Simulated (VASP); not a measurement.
VASP runs on Hf$_{2}$Si (space group I4/mcm) share one base input (LDA (Ceperley-Alder, Perdew-Zunger), plane waves, VASP's LDA PAW potentials (set 64)) and change the settings named in each case.

INCAR:
```
SYSTEM = Hf2Si
PREC = Accurate
ENCUT = 300
EDIFF = 1E-6
NELM = 100
ALGO = Normal
LREAL = .FALSE.
LASPH = .TRUE.
ISMEAR = -1
SIGMA = 0.05
LMAXMIX = 6
LWAVE = .FALSE.
LCHARG = .FALSE.
ISIF = 2
```

POSCAR:
```
Hf2Si
1
   -3.2638860000     3.2638860000     2.5737850000
    3.2638860000    -3.2638860000     2.5737850000
    3.2638860000     3.2638860000    -2.5737850000
Hf Si
4 2
Direct
  0.8435100000   0.6564900000   0.5000000000
  0.1564900000   0.3435100000   0.5000000000
  0.6564900000   0.1564900000   0.8129800000
  0.3435100000   0.8435100000   0.1870200000
  0.7500000000   0.7500000000   0.0000000000
  0.2500000000   0.2500000000   0.0000000000
```

**KPOINTS**
```
Automatic
0
Gamma
 6 6 6
```

POTCAR, in this order: Hf_pv Si (LDA.64 set). Program: vasp_std.

```
change                                                                                                                                                              E(σ→0) (eV/atom)  pressure (GPa)  largest force (eV/Å)  −TS (eV)
------------------------------------------------------------------------------------------------------------------------------------------------------------------  ----------------  --------------  --------------------  --------
base run                                                                                                                                                                     -9.9021           -4.93                 0.009   -0.0172
GGA = PS, POTCAR Hf_pv Si (PBE.64 set)                                                                                                                                       -9.7139           -1.41                 0.017   -0.0177
GGA_COMPAT = .FALSE., LNONCOLLINEAR = .TRUE., LSORBIT = .TRUE., MAGMOM = 0.0 0.0 0.0 0.0 0.0 0.0 0.0 0.0 0.0 0.0 0.0 0.0 0.0 0.0 0.0 0.0 0.0 0.0, program vasp_ncl          -10.3679           -5.08                 0.014   -0.0173
KPOINTS 2×2×2 Γ-centred mesh                                                                                                                                                       …               …                     …         …
```

Problem. What belongs in the gaps?

Solution. 
- KPOINTS 2×2×2 Γ-centred mesh, E(σ→0) (eV/atom): -9.8415
- KPOINTS 2×2×2 Γ-centred mesh, pressure (GPa): -5.30
- KPOINTS 2×2×2 Γ-centred mesh, largest force (eV/Å): 0.068
- KPOINTS 2×2×2 Γ-centred mesh, −TS (eV): -0.0454

Energies of different potentials or functionals have different zeros.  Unless said otherwise, spin-orbit coupling is left out, though it shifts the bands of the heavy elements here.

The structure comes from a computed database's Hf2Si entry (I4/mcm); how it stands against other phases isn't given here. The cell was not relaxed at this level, its lattice was scaled by up to 2.5 %.
